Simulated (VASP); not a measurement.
Level of theory: PBE GGA, VASP's PBE PAW potentials (set 64) (plane waves; VASP 6.6.1).

VASP ran on this input.

File POSCAR:
```
BN
2.5901220
  0.0000000000   0.7071068467   0.7071068467
  0.7071068467   0.0000000000   0.7071068467
  0.7071068467   0.7071068467   0.0000000000
B N
1 1
Cartesian
  0.0000000000   0.0000000000   0.0000000000
  1.0606602701   1.0606602701   1.0606602701
```

KPOINTS:
```
Automatic
0
G
  15 15 15
```

### INCAR
```
SYSTEM = BN
PREC = Accurate; ENCUT = 400; LREAL = .FALSE.
LASPH = .TRUE.
EDIFF = 1E-6; NELM = 100; ALGO = Normal
ISMEAR = 0; SIGMA = 0.01
GGA = PE
ISIF = 2
LWAVE = .FALSE.; LCHARG = .FALSE.
```

POTCAR, in this order: B N (PBE.64 set). Program: vasp_std.

What VASP printed:

OSZICAR:
```
       N       E                     dE             d eps       ncg     rms          rms(c)
DAV:   1     0.251319992071E+00    0.25132E+00   -0.46453E+03  2096   0.812E+02
DAV:   2    -0.182299110113E+02   -0.18481E+02   -0.17689E+02  2664   0.126E+02
DAV:   3    -0.183343463988E+02   -0.10444E+00   -0.10444E+00  2208   0.121E+01
DAV:   4    -0.183344297377E+02   -0.83339E-04   -0.83339E-04  2600   0.293E-01
DAV:   5    -0.183344297720E+02   -0.34289E-07   -0.34289E-07  2104   0.436E-03    0.648E+00
DAV:   6    -0.175130850690E+02    0.82134E+00   -0.34239E+00  2120   0.128E+01    0.324E+00
DAV:   7    -0.174515369743E+02    0.61548E-01   -0.74349E-02  2496   0.268E+00    0.192E+00
DAV:   8    -0.174382158127E+02    0.13321E-01   -0.39889E-02  2216   0.179E+00    0.168E-01
DAV:   9    -0.174383712239E+02   -0.15541E-03   -0.64588E-04  1992   0.239E-01    0.747E-02
DAV:  10    -0.174384575968E+02   -0.86373E-04   -0.14334E-04  2736   0.117E-01    0.151E-02
DAV:  11    -0.174384632276E+02   -0.56308E-05   -0.10471E-05  2208   0.298E-02    0.815E-03
DAV:  12    -0.174384631677E+02    0.59954E-07   -0.18393E-06  1064   0.996E-03
   1 F= -.17438463E+02 E0= -.17438463E+02  d E =-.278946E-35
```

**OUTCAR**
```
------------------------ aborting loop because EDIFF is reached ----------------------------------------
  FORCE on cell =-STRESS in cart. coord.  units (eV):
  Direction    XX          YY          ZZ          XY          YZ          ZX
  --------------------------------------------------------------------------------------
  Total       -1.2943477     -1.2943477     -1.2943477      0.0000000      0.0000000     -0.0000000
  in kB     -168.7779733   -168.7779733   -168.7779733      0.0000000      0.0000000     -0.0000000
  external PRESSURE =    -168.7779733 kB  Pullay stress =       0.0000000 kB
  volume of cell :       12.29
      direct lattice vectors                 reciprocal lattice vectors
     0.000000000  1.831493000  1.831493000    -0.273001316  0.273001316  0.273001316
     1.831493000  0.000000000  1.831493000     0.273001316 -0.273001316  0.273001316
     1.831493000  1.831493000  0.000000000     0.273001316  0.273001316 -0.273001316
  FREE ENERGIE OF THE ION-ELECTRON SYSTEM (eV)
  ---------------------------------------------------
  free  energy   TOTEN  =       -17.4384631677 eV

  energy  without entropy=      -17.4384631677  energy(sigma->0) =      -17.43846317
```
(Selected blocks of OUTCAR.)

At this cut-off the stress carries a Pulay error, which pulls relaxed volumes low.

The structure is zinc-blende BN, based on a computed database's entry but with the cell stretched past its PBE equilibrium; how it stands against other phases isn't given here. The cell was not relaxed at this level, so the negative pressure comes from the stretch as well as from the Pulay error.
